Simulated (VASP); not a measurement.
All values below come from r2SCAN meta-GGA, VASP's PBE PAW potentials (set 64) (plane waves; VASP).

The input files of a VASP run:

KPOINTS:
```
K-points
0
Gamma
7 7 4
0 0 0
```

**POSCAR**
```
ZrS2
1.0
  1.8078206126  -3.1312371742   0.0000000000
  1.8078206126   3.1312371742   0.0000000000
  0.0000000000   0.0000000000   5.9391684701
Zr S
1 2
Direct
  0.0000000000   0.0000000000   0.0000000000
  0.3333330000   0.6666670000   0.2369177327
  0.6666670000   0.3333330000   0.7630822673
```

### INCAR
```
! general
SYSTEM =ZrS2
PREC   =Accurate
ENCUT  =520   ! plane-wave cut-off (eV)
LREAL  =F
LASPH  =T   ! aspherical one-centre terms

! electronic loop
EDIFF  =1E-7   ! SCF stop (eV)
NELM   =100   ! most electronic steps
ALGO   =Normal   ! blocked Davidson
LMAXMIX=4   ! l cut-off of mixed one-centre charges
LMIXTAU=T

! smearing
ISMEAR =0   ! Gaussian
SIGMA  =0.05   ! width (eV)

! functional
METAGGA=R2SCAN

! ions
IBRION =2   ! conjugate gradients
NSW    =30
ISIF   =4
EDIFFG =-0.01

! output
LWAVE  =F
LCHARG =F
```

POTCAR, in this order: Zr_sv S (PBE.64 set). Program: vasp_std.

Output

### OUTCAR
```
 ion  position               nearest neighbor table
   1  0.000  0.000  0.000-   2 2.52   3 2.52   3 2.52   2 2.52   3 2.52   2 2.52
   2  0.333  0.667  0.237-   1 2.52   1 2.52   1 2.52
   3  0.667  0.333  0.763-   1 2.52   1 2.52   1 2.52
  LATTYP: Found a hexagonal cell.
 ALAT       =     3.6156412444
 C/A-ratio  =     1.6426321276
 Subroutine PRICEL returns:
 Original cell was already a primitive cell.
 Subroutine GETGRP returns: Found 12 space group operations
The static configuration has the point symmetry D_3d.
The dynamic configuration has the point symmetry D_3d.
 Subroutine INISYM returns: Found 12 space group operations
 Subroutine IBZKPT returns following result:
 Found     28 irreducible k-points:

 Following reciprocal coordinates:
            Coordinates               Weight
  0.000000  0.000000  0.000000      1.000000
  0.142857  0.000000  0.000000      6.000000
  0.285714  0.000000  0.000000      6.000000
  0.428571  0.000000  0.000000      6.000000
  0.142857  0.142857  0.000000      6.000000
  0.285714  0.142857  0.000000     12.000000
  0.428571  0.142857  0.000000      6.000000
  0.285714  0.285714  0.000000      6.000000
  0.000000  0.000000  0.250000      2.000000
  0.142857  0.000000  0.250000      6.000000
  0.000000  0.142857  0.250000      6.000000
  0.285714  0.000000  0.250000      6.000000
  0.000000  0.285714  0.250000      6.000000
  0.428571  0.000000  0.250000      6.000000
  0.000000  0.428571  0.250000      6.000000
  0.142857  0.142857  0.250000     12.000000
  0.285714  0.142857  0.250000     12.000000
 -0.142857  0.428571  0.250000     12.000000
  0.428571  0.142857  0.250000     12.000000
  0.285714  0.285714  0.250000     12.000000
  0.000000  0.000000  0.500000      1.000000
  0.142857  0.000000  0.500000      6.000000
  0.285714  0.000000  0.500000      6.000000
  0.428571  0.000000  0.500000      6.000000
  0.142857  0.142857  0.500000      6.000000
  0.285714  0.142857  0.500000     12.000000
  0.428571  0.142857  0.500000      6.000000
  0.285714  0.285714  0.500000      6.000000
   k-points           NKPTS =     28   k-points in BZ     NKDIM =     28   number of bands    NBANDS=     16
   number of dos      NEDOS =    301   number of ions     NIONS =      3
   total plane-waves  NPLWV =  37632
   dimension x,y,z NGX =    28 NGY =   28 NGZ =   48
   dimension x,y,z NGXF=    56 NGYF=   56 NGZF=   96
   ions per type =               1   2
   PREC   = accura    normal or accurate (medium, high low for compatibility)
   ISTART =      0    job   : 0-new  1-cont  2-samecut
   ICHARG =      2    charge: 1-file 2-atom 10-const
   ISPIN  =      1    spin polarized calculation?
   LNONCOLLINEAR =      F non collinear calculations
   LSORBIT =      F    spin-orbit coupling
   INIWAV =      1    electr: 0-lowe 1-rand  2-diag
   ENCUT  =  520.0 eV  38.22 Ry    6.18 a.u.   6.72  6.72 11.04*2*pi/ulx,y,z
   NELM   =    100;   NELMIN=  2; NELMDL= -5     # of ELM steps
   EDIFF  = 0.1E-06   stopping-criterion for ELM
   LREAL  =      F    real-space projection
   NLSPLINE    = F    spline interpolate recip. space projectors
   LMAXMIX     =    4 max onsite mixed and CHGCAR
   VOSKOWN=      0    Vosko Wilk Nusair interpolation
   EDIFFG = -.1E-01   stopping-criterion for IOM
   NSW    =     30    number of steps for IOM
   NBLOCK =      1;   KBLOCK =     30    inner block; outer block
   IBRION =      2    ionic relax: 0-MD 1-quasi-New 2-CG
   NFREE  =      1    steps in history (QN), initial steepest desc. (CG)
   ISIF   =      4    stress and relaxation
   ISYM   =      2    0-nonsym 1-usesym 2-fastsym
   TEIN   =    0.0    initial temperature
   TEBEG  =    0.0;   TEEND  =   0.0 temperature during run
...
```

### OSZICAR
```
...
DAV:  20    -0.440752376949E+02    0.12066E-04   -0.11639E-06  1104   0.115E-02    0.222E-03
DAV:  21    -0.440752381472E+02   -0.45230E-06   -0.36337E-08   704   0.206E-03    0.212E-03
DAV:  22    -0.440752383242E+02   -0.17701E-06   -0.65150E-09   616   0.607E-04    0.208E-03
DAV:  23    -0.440752384360E+02   -0.11184E-06   -0.86236E-09   568   0.100E-03    0.168E-03
DAV:  24    -0.440752358878E+02    0.25482E-05   -0.19301E-07   728   0.431E-03    0.971E-04
DAV:  25    -0.440752360868E+02   -0.19895E-06   -0.13156E-08   512   0.108E-03    0.723E-04
DAV:  26    -0.440752359535E+02    0.13329E-06   -0.23387E-09   528   0.396E-04    0.501E-04
DAV:  27    -0.440752360309E+02   -0.77414E-07   -0.11257E-09   544   0.316E-04
   1 F= -.44075236E+02 E0= -.44075236E+02  d E =-.440752E+02
       N       E                     dE             d eps       ncg     rms          rms(c)
DAV:   1    -0.441198395856E+02   -0.44604E-01   -0.43275E+00   896   0.118E+01    0.142E+00
DAV:   2    -0.441106283855E+02    0.92112E-02   -0.15594E-01  1040   0.268E+00    0.672E-01
DAV:   3    -0.441208538399E+02   -0.10225E-01   -0.16165E-02  1064   0.116E+00    0.464E-01
DAV:   4    -0.441183756388E+02    0.24782E-02   -0.71683E-03   968   0.708E-01    0.162E-01
DAV:   5    -0.441209195260E+02   -0.25439E-02   -0.23828E-03   896   0.464E-01    0.584E-02
DAV:   6    -0.441208192636E+02    0.10026E-03   -0.17697E-04  1144   0.115E-01    0.508E-02
DAV:   7    -0.441209305761E+02   -0.11131E-03   -0.17674E-04   968   0.109E-01    0.156E-02
DAV:   8    -0.441209270400E+02    0.35361E-05   -0.21286E-05  1000   0.396E-02    0.660E-03
DAV:   9    -0.441209452606E+02   -0.18221E-04   -0.59260E-06  1080   0.252E-02    0.450E-03
DAV:  10    -0.441209312143E+02    0.14046E-04   -0.62304E-06  1024   0.217E-02    0.203E-03
DAV:  11    -0.441209341266E+02   -0.29123E-05   -0.34656E-07  1000   0.491E-03    0.274E-03
DAV:  12    -0.441209341836E+02   -0.57088E-07   -0.66321E-09   496   0.663E-04
   2 F= -.44120934E+02 E0= -.44120934E+02  d E =-.456982E-01
       N       E                     dE             d eps       ncg     rms          rms(c)
DAV:   1    -0.441304938869E+02   -0.95598E-02   -0.32605E+00   896   0.103E+01    0.122E+00
DAV:   2    -0.441261175841E+02    0.43763E-02   -0.11906E-01  1024   0.232E+00    0.550E-01
DAV:   3    -0.441323392870E+02   -0.62217E-02   -0.11208E-02  1104   0.952E-01    0.380E-01
DAV:   4    -0.441306999239E+02    0.16394E-02   -0.51845E-03  1000   0.596E-01    0.131E-01
DAV:   5    -0.441323951087E+02   -0.16952E-02   -0.17739E-03   896   0.392E-01    0.469E-02
DAV:   6    -0.441323183817E+02    0.76727E-04   -0.13826E-04  1064   0.102E-01    0.431E-02
DAV:   7    -0.441323953240E+02   -0.76942E-04   -0.13878E-04   976   0.974E-02    0.134E-02
DAV:   8    -0.441323941436E+02    0.11804E-05   -0.19862E-05   976   0.389E-02    0.565E-03
DAV:   9    -0.441324091822E+02   -0.15039E-04   -0.37944E-06  1088   0.202E-02    0.336E-03
DAV:  10    -0.441323968367E+02    0.12346E-04   -0.43501E-06  1040   0.184E-02    0.191E-03
DAV:  11    -0.441323999315E+02   -0.30948E-05   -0.26962E-07   928   0.447E-03    0.236E-03
DAV:  12    -0.441324000746E+02   -0.14311E-06   -0.11809E-08   488   0.819E-04    0.201E-03
DAV:  13    -0.441323994963E+02    0.57831E-06   -0.21943E-08   456   0.134E-03    0.127E-03
DAV:  14    -0.441323993250E+02    0.17127E-06   -0.39652E-08   448   0.160E-03    0.396E-04
DAV:  15    -0.441323991914E+02    0.13366E-06   -0.59159E-09   448   0.694E-04    0.311E-04
DAV:  16    -0.441323991994E+02   -0.79831E-08   -0.15637E-09   448   0.277E-04
   3 F= -.44132399E+02 E0= -.44132399E+02  d E =-.571632E-01
       N       E                     dE             d eps       ncg     rms          rms(c)
DAV:   1    -0.441324208532E+02   -0.21662E-04   -0.88954E-03   896   0.538E-01    0.669E-02
DAV:   2    -0.441324251915E+02   -0.43383E-05   -0.33375E-04  1008   0.122E-01    0.283E-02
DAV:   3    -0.441324337078E+02   -0.85162E-05   -0.26147E-05  1184   0.446E-02    0.195E-02
DAV:   4    -0.441324350103E+02   -0.13025E-05   -0.12627E-05   976   0.289E-02    0.484E-03
DAV:   5    -0.441324344624E+02    0.54791E-06   -0.45852E-06   896   0.204E-02    0.192E-03
DAV:   6    -0.441324370891E+02   -0.26268E-05   -0.61923E-07  1016   0.720E-03    0.217E-03
DAV:   7    -0.441324344249E+02    0.26643E-05   -0.53001E-07   912   0.655E-03    0.684E-04
DAV:   8    -0.441324356131E+02   -0.11883E-05   -0.73978E-08   472   0.266E-03    0.305E-04
DAV:   9    -0.441324347212E+02    0.89191E-06   -0.13594E-08   456   0.110E-03    0.110E-04
DAV:  10    -0.441324355247E+02   -0.80345E-06   -0.11022E-08   472   0.950E-04    0.156E-04
DAV:  11    -0.441324354376E+02    0.87061E-07   -0.22883E-09   472   0.345E-04
   4 F= -.44132435E+02 E0= -.44132435E+02  d E =-.571994E-01
       N       E                     dE             d eps       ncg     rms          rms(c)
DAV:   1    -0.441552033907E+02   -0.22768E-01   -0.11921E+00   896   0.893E+00    0.853E-01
DAV:   2    -0.441377065805E+02    0.17497E-01   -0.60761E-02  1096   0.178E+00    0.428E-01
DAV:   3    -0.441376798973E+02    0.26683E-04   -0.82637E-03  1080   0.703E-01    0.198E-01
DAV:   4    -0.441369703521E+02    0.70955E-03   -0.28763E-03  1120   0.486E-01    0.735E-02
DAV:   5    -0.441376262589E+02   -0.65591E-03   -0.21121E-03  1072   0.429E-01    0.381E-02
DAV:   6    -0.441377428853E+02   -0.11663E-03   -0.38479E-04   960   0.187E-01    0.215E-02
DAV:   7    -0.441378235815E+02   -0.80696E-04   -0.75568E-05   992   0.864E-02    0.942E-03
DAV:   8    -0.441377923903E+02    0.31191E-04   -0.32326E-05   936   0.537E-02    0.345E-03
DAV:   9    -0.441378150511E+02   -0.22661E-04   -0.34618E-06   968   0.204E-02    0.341E-03
DAV:  10    -0.441378026660E+02    0.12385E-04   -0.17434E-06   968   0.137E-02    0.163E-03
DAV:  11    -0.441378120025E+02   -0.93364E-05   -0.30171E-07   912   0.625E-03    0.725E-04
DAV:  12    -0.441378084175E+02    0.35849E-05   -0.33066E-08   496   0.207E-03    0.429E-04
DAV:  13    -0.441378096459E+02   -0.12284E-05   -0.89535E-09   480   0.812E-04    0.164E-04
DAV:  14    -0.441378091348E+02    0.51110E-06   -0.63721E-09   480   0.806E-04    0.109E-04
DAV:  15    -0.441378095656E+02   -0.43083E-06   -0.12117E-09   464   0.285E-04    0.602E-05
DAV:  16    -0.441378093118E+02    0.25379E-06   -0.45355E-10   472   0.165E-04    0.282E-05
DAV:  17    -0.441378094118E+02   -0.99958E-07   -0.13030E-10   456   0.919E-05
   5 F= -.44137809E+02 E0= -.44137809E+02  d E =-.537397E-02
       N       E                     dE             d eps       ncg     rms          rms(c)
DAV:   1    -0.441421164503E+02   -0.43071E-02   -0.25594E-01   896   0.413E+00    0.398E-01
DAV:   2    -0.441383561750E+02    0.37603E-02   -0.13069E-02  1088   0.824E-01    0.199E-01
DAV:   3    -0.441383713794E+02   -0.15204E-04   -0.17625E-03  1080   0.323E-01    0.919E-02
DAV:   4    -0.441381899702E+02    0.18141E-03   -0.61148E-04  1136   0.225E-01    0.329E-02
DAV:   5    -0.441383741626E+02   -0.18419E-03   -0.43428E-04  1072   0.195E-01    0.173E-02
DAV:   6    -0.441383661920E+02    0.79706E-05   -0.77636E-05   968   0.845E-02    0.983E-03
DAV:   7    -0.441384013577E+02   -0.35166E-04   -0.16369E-05   984   0.403E-02    0.432E-03
DAV:   8    -0.441383826853E+02    0.18672E-04   -0.69601E-06   936   0.251E-02    0.159E-03
DAV:   9    -0.441383933128E+02   -0.10628E-04   -0.74087E-07   984   0.944E-03    0.156E-03
DAV:  10    -0.441383872165E+02    0.60963E-05   -0.37758E-07   952   0.642E-03    0.758E-04
DAV:  11    -0.441383915023E+02   -0.42858E-05   -0.61789E-08   472   0.293E-03    0.297E-04
DAV:  12    -0.441383895252E+02    0.19771E-05   -0.10234E-08   496   0.101E-03    0.181E-04
DAV:  13    -0.441383905642E+02   -0.10390E-05   -0.23530E-09   480   0.461E-04    0.695E-05
DAV:  14    -0.441383903641E+02    0.20012E-06   -0.12911E-09   472   0.351E-04    0.605E-05
DAV:  15    -0.441383904572E+02   -0.93156E-07   -0.46015E-10   472   0.161E-04
   6 F= -.44138390E+02 E0= -.44138390E+02  d E =-.595502E-02
```

OUTCAR:
```
------------------------ aborting loop because EDIFF is reached ----------------------------------------
  FORCE on cell =-STRESS in cart. coord.  units (eV):
  Direction    XX          YY          ZZ          XY          YZ          ZX
  --------------------------------------------------------------------------------------
  Total        0.7178531      0.7178531      0.7221047      0.0000000      0.0000000     -0.0000000
  in kB       17.1048475     17.1048478     17.2061534      0.0000000      0.0000000     -0.0000000
  external PRESSURE =      17.1386163 kB  Pullay stress =       0.0000000 kB
  volume of cell :       67.24
      direct lattice vectors                 reciprocal lattice vectors
     1.831498179 -3.172247928  0.000000000     0.273000544 -0.157616936  0.000000000
     1.831498179  3.172247928 -0.000000000     0.273000544  0.157616936 -0.000000000
    -0.000000000  0.000000000  5.786598223     0.000000000  0.000000000  0.172813104
 POSITION                                       TOTAL-FORCE (eV/Angst)
 -----------------------------------------------------------------------------------
      0.00000      0.00000      0.00000         0.000000      0.000000      0.000000
      1.83150      1.05742      1.44159        -0.000000     -0.000000      0.002703
      1.83150     -1.05742      4.34501        -0.000000     -0.000000     -0.002703
 -----------------------------------------------------------------------------------
    total drift:                               -0.000000     -0.000000      0.000000
  FREE ENERGIE OF THE ION-ELECTRON SYSTEM (eV)
  ---------------------------------------------------
  free  energy   TOTEN  =       -44.1383904572 eV

  energy  without entropy=      -44.1383904572  energy(sigma->0) =      -44.13839046

 reached required accuracy - stopping structural energy minimisation
```
(Selected blocks of OUTCAR.)

### CONTCAR
```
ZrS2
   1.00000000000000
     1.8314981785864985   -3.1722479276783186    0.0000000000000000
     1.8314981785864985    3.1722479276783186   -0.0000000000000000
    -0.0000000000000000    0.0000000000000000    5.7865982233706994
  Zr              S
     1     2
Direct
     0.0000000000000000    0.0000000000000000    0.0000000000000000
     0.3333330000000032    0.6666669999999968    0.2491255737171633
     0.6666669999999968    0.3333330000000032    0.7508744262828368
```

### OUTCAR
```
 val. band max:        4.7030972157   @ k =   0.0000   0.0000   0.0000

 cond. band min:       5.8747683317   @ k =   0.4286   0.0000   0.5000


 Fermi energy:         4.9786946364

 k-point     1 :       0.0000    0.0000    0.0000
  band No.  band energies     occupation
      1     -46.0513      2.00000
      2     -23.4160      2.00000
      3     -23.2543      2.00000
      4     -23.2543      2.00000
      5      -8.7238      2.00000
      6      -7.1047      2.00000
      7       0.0001      2.00000
      8       1.6263      2.00000
      9       1.6263      2.00000
     10       4.4634      2.00000
     11       4.4634      2.00000
     12       4.7031      2.00000
     13       6.4660      0.00000
     14       6.4660      0.00000
     15       7.3245      0.00000
     16       9.8215      0.00000

 k-point     2 :       0.1429    0.0000    0.0000
  band No.  band energies     occupation
      1     -46.0474      2.00000
      2     -23.4041      2.00000
      3     -23.3080      2.00000
      4     -23.2656      2.00000
      5      -8.5082      2.00000
      6      -7.1694      2.00000
      7       0.2906      2.00000
      8       1.4791      2.00000
      9       1.7485      2.00000
     10       3.3120      2.00000
     11       3.9797      2.00000
     12       4.6321      2.00000
     13       6.5399      0.00000
     14       7.0441      0.00000
     15       7.5340      0.00000
     16       9.5340      0.00000

 k-point     3 :       0.2857    0.0000    0.0000
  band No.  band energies     occupation
      1     -46.0387      2.00000
      2     -23.4277      2.00000
      3     -23.3756      2.00000
      4     -23.2910      2.00000
      5      -7.9986      2.00000
      6      -7.2954      2.00000
      7       0.9195      2.00000
      8       1.4022      2.00000
      9       1.7115      2.00000
     10       1.9552      2.00000
     11       3.4145      2.00000
     12       3.8967      2.00000
     13       6.2645      0.00000
...
```

The compound is ZrS2 in the 1T layered structure. This cell is one point of a volume scan, at 0.94 of the reference volume. Symmetry was kept, so distortions that lower it aren't found.
